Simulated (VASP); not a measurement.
These are PBE GGA, VASP's PBE PAW potentials (set 64) (plane waves; VASP 6.6.1) values and carry that method's errors.

VASP input:

File KPOINTS:
```
Automatic mesh
0
Gamma
14 14 8
0 0 0
```

**INCAR**
```
# general
SYSTEM  = Y
PREC    = Accurate
ENCUT   = 500
LREAL   = .FALSE.   # projection in real space or not
LASPH   = .TRUE.   # aspherical one-centre terms

# electronic loop
EDIFF   = 1E-6
NELM    = 100   # most electronic steps
ALGO    = Normal
LMAXMIX = 4   # l cut-off of mixed one-centre charges

# smearing
ISMEAR  = 1
SIGMA   = 0.1

# functional
GGA     = PE   # PBE

# ions
IBRION  = 2
NSW     = 40   # most ionic steps
ISIF    = 3
EDIFFG  = -0.02
PSTRESS = 450   # kbar

# output
LWAVE   = .FALSE.
LCHARG  = .FALSE.
```

File POSCAR:
```
Y
1
    1.5055359061    -2.6076677749    -0.0000000000
    1.5055359061     2.6076677749     0.0000000000
   -0.0000000000     0.0000000000     4.9321742373
Y
2
Direct
  0.3333330000   0.6666670000   0.2500000000
  0.6666670000   0.3333330000   0.7500000000
```

POTCAR, in this order: Y_sv (PBE.64 set). Program: vasp_std.

The run wrote:

File OUTCAR:
```
 ion  position               nearest neighbor table
   1  0.333  0.667  0.250-   2 3.02   2 3.02   2 3.02   2 3.02   2 3.02   2 3.02   2 4.26   2 4.26
                             2 4.26   2 4.26   2 4.26   2 4.26
   2  0.667  0.333  0.750-   1 3.02   1 3.02   1 3.02   1 3.02   1 3.02   1 3.02   1 4.26   1 4.26
                             1 4.26   1 4.26   1 4.26   1 4.26
  LATTYP: Found a hexagonal cell.
 ALAT       =     3.0110744907
 C/A-ratio  =     1.6380113652
 Subroutine PRICEL returns:
 Original cell was already a primitive cell.
 Subroutine GETGRP returns: Found 24 space group operations
The static configuration has the point symmetry D_3d.
 The point group associated with its full space group is D_6h.
The dynamic configuration has the point symmetry D_3d.
 Subroutine INISYM returns: Found 24 space group operations
 Subroutine IBZKPT returns following result:
 Found    120 irreducible k-points:

 Following reciprocal coordinates:
            Coordinates               Weight
  0.000000  0.000000  0.000000      1.000000
  0.071429  0.000000  0.000000      6.000000
  0.142857 -0.000000  0.000000      6.000000
  0.214286 -0.000000  0.000000      6.000000
  0.285714  0.000000  0.000000      6.000000
  0.357143 -0.000000  0.000000      6.000000
  0.428571 -0.000000  0.000000      6.000000
  0.500000 -0.000000  0.000000      3.000000
  0.071429  0.071429  0.000000      6.000000
  0.142857  0.071429  0.000000     12.000000
  0.214286  0.071429  0.000000     12.000000
  0.285714  0.071429  0.000000     12.000000
  0.357143  0.071429  0.000000     12.000000
  0.428571  0.071429  0.000000     12.000000
  0.142857  0.142857  0.000000      6.000000
  0.214286  0.142857  0.000000     12.000000
  0.285714  0.142857  0.000000     12.000000
  0.357143  0.142857  0.000000     12.000000
  0.428571  0.142857  0.000000      6.000000
  0.214286  0.214286  0.000000      6.000000
...
```

OSZICAR:
```
       N       E                     dE             d eps       ncg     rms          rms(c)
DAV:   1     0.930836932765E+02    0.93084E+02   -0.11968E+04  3608   0.145E+03
DAV:   2    -0.346302669749E+01   -0.96547E+02   -0.95443E+02  4546   0.295E+02
DAV:   3    -0.100258996500E+02   -0.65629E+01   -0.63570E+01  5944   0.493E+01
DAV:   4    -0.101808602030E+02   -0.15496E+00   -0.15490E+00  3877   0.869E+00
DAV:   5    -0.101848899615E+02   -0.40298E-02   -0.40297E-02  5112   0.951E-01    0.439E+01
DAV:   6    -0.101058442144E+02    0.79046E-01   -0.37309E-01  4875   0.456E+00    0.267E+01
DAV:   7    -0.102191189519E+02   -0.11327E+00   -0.78488E-01  6765   0.556E+00    0.233E+00
DAV:   8    -0.102078056813E+02    0.11313E-01   -0.66566E-02  4163   0.219E+00    0.721E-01
DAV:   9    -0.102083039049E+02   -0.49822E-03   -0.53680E-03  4367   0.610E-01    0.183E-01
DAV:  10    -0.102082503804E+02    0.53524E-04   -0.18693E-04  5475   0.861E-02    0.274E-02
DAV:  11    -0.102082468291E+02    0.35513E-05   -0.24834E-05  4534   0.368E-02    0.214E-02
DAV:  12    -0.102082464320E+02    0.39710E-06   -0.28233E-06  3373   0.158E-02
   1 F= 0.66886844E+00 E0= 0.66950415E+00  d E =0.668868E+00
       N       E                     dE             d eps       ncg     rms          rms(c)
DAV:   1    -0.102416689746E+02   -0.33422E-01   -0.53147E-02  4132   0.181E+00    0.391E-01
DAV:   2    -0.102401593166E+02    0.15097E-02   -0.43459E-03  4120   0.502E-01    0.175E-01
DAV:   3    -0.102397282977E+02    0.43102E-03   -0.23810E-03  5597   0.295E-01    0.113E-01
DAV:   4    -0.102398026956E+02   -0.74398E-04   -0.13438E-04  3887   0.835E-02    0.492E-02
DAV:   5    -0.102398401858E+02   -0.37490E-04   -0.23685E-04  5913   0.661E-02    0.156E-02
DAV:   6    -0.102398397184E+02    0.46737E-06   -0.66213E-06  3740   0.227E-02
   2 F= 0.66880834E+00 E0= 0.66943868E+00  d E =-.600974E-04
       N       E                     dE             d eps       ncg     rms          rms(c)
DAV:   1    -0.102290738983E+02    0.10766E-01   -0.64827E-03  4132   0.634E-01    0.136E-01
DAV:   2    -0.102288882825E+02    0.18562E-03   -0.52464E-04  4113   0.175E-01    0.608E-02
DAV:   3    -0.102288344799E+02    0.53803E-04   -0.28758E-04  5581   0.103E-01    0.392E-02
DAV:   4    -0.102288458045E+02   -0.11325E-04   -0.16146E-05  3894   0.290E-02    0.170E-02
DAV:   5    -0.102288526564E+02   -0.68519E-05   -0.29012E-05  5673   0.231E-02    0.549E-03
DAV:   6    -0.102288527529E+02   -0.96444E-07   -0.75859E-07  2013   0.812E-03
   3 F= 0.66878258E+00 E0= 0.66941654E+00  d E =-.858585E-04
       N       E                     dE             d eps       ncg     rms          rms(c)
DAV:   1    -0.102211616449E+02    0.76910E-02   -0.29717E-02  3621   0.143E+00    0.171E-01
DAV:   2    -0.102207114261E+02    0.45022E-03   -0.11420E-03  4237   0.254E-01    0.981E-02
DAV:   3    -0.102205496049E+02    0.16182E-03   -0.57251E-04  4552   0.175E-01    0.541E-02
DAV:   4    -0.102205589834E+02   -0.93785E-05   -0.31395E-05  4039   0.412E-02    0.254E-02
DAV:   5    -0.102205608120E+02   -0.18286E-05   -0.12280E-05  4428   0.221E-02    0.484E-03
DAV:   6    -0.102205606529E+02    0.15910E-06   -0.47954E-07  1921   0.567E-03
   4 F= 0.66868626E+00 E0= 0.66935532E+00  d E =-.963242E-04
```

OUTCAR:
```
------------------------ aborting loop because EDIFF is reached ----------------------------------------
  FORCE on cell =-STRESS in cart. coord.  units (eV):
  Direction    XX          YY          ZZ          XY          YZ          ZX
  --------------------------------------------------------------------------------------
  Total       10.8684398     10.8684980     10.8934493      0.0000000      0.0000000      0.0000000
  in kB      449.1401433    449.1425459    450.1736627      0.0000000      0.0000000      0.0000000
  external PRESSURE =      -0.5145494 kB  Pullay stress =     450.0000000 kB
  volume of cell :       38.77
      direct lattice vectors                 reciprocal lattice vectors
     1.504110011 -2.605201928  0.000000000     0.332422493 -0.191923703  0.000000000
     1.504110011  2.605201928  0.000000000     0.332422493  0.191923703  0.000000000
    -0.000000000  0.000000000  4.947034347    -0.000000000  0.000000000  0.202141309
 POSITION                                       TOTAL-FORCE (eV/Angst)
 -----------------------------------------------------------------------------------
      1.50411      0.86840      1.23676        -0.000000      0.000000      0.000000
      1.50411     -0.86840      3.71028         0.000000     -0.000000      0.000000
 -----------------------------------------------------------------------------------
    total drift:                               -0.000021      0.000422     -0.000006
  FREE ENERGIE OF THE ION-ELECTRON SYSTEM (eV)
  ---------------------------------------------------
  free  energy   TOTEN  =       -10.2205606529 eV

  energy  without entropy=      -10.2185534709  energy(sigma->0) =      -10.21989159
  enthalpy is  TOTEN    =         0.6686862585 eV   P V=       10.8892469114

 reached required accuracy - stopping structural energy minimisation
```
(Selected blocks of OUTCAR.)

File CONTCAR:
```
Y
   1.00000000000000
     1.5041100112315382   -2.6052019276058687    0.0000000000000000
     1.5041100112315382    2.6052019276058687    0.0000000000000000
    -0.0000000000000000    0.0000000000000000    4.9470343472131457
  Y
     2
Direct
     0.3333330000000032    0.6666669999999968    0.2500000000000000
     0.6666669999999968    0.3333330000000032    0.7500000000000000
```

The crystal is elemental Y, held in the hcp structure. This run relaxes it under an external pressure of 45 GPa, where real yttrium has already left hcp for other close-packed stackings, so this isn't its stable phase there. Symmetry was kept, so distortions that lower it aren't found.
